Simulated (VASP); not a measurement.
```
CELL_PARAMETERS angstrom
      0.00000     1.83880     1.83880
      1.83880     0.00000     1.83880
      1.83880     1.83880     0.00000
ATOMIC_POSITIONS crystal
  Ni 0.00000 0.00000 0.00000
```
Starting moments (μB, in the order of the record's atoms Ni): 0.6.

The numbers are results of vdW-DF2, VASP's PBE PAW potentials (set 64) (plane waves; VASP 6.6.1), not measurements. Numerical set-up: 520 eV cut-off, 17×17×17 Γ-centred mesh, first-order Methfessel-Paxton smearing of 0.10 eV, potentials Ni.

Task: The job: Ni (fcc), 1 atom, vdW-DF2, static run, 520 eV, 17×17×17 Γ-centred mesh. Roughly how much core time does it take on a busy server core?

Result: About 30 core-seconds (one run on a shared machine, a rough figure). It had 165 irreducible k-points, 9 bands, up to 343 plane waves and 16 electronic steps.

The compound is Ni in the fcc structure. This cell is one point of a volume scan, at 1.06 of the reference volume.
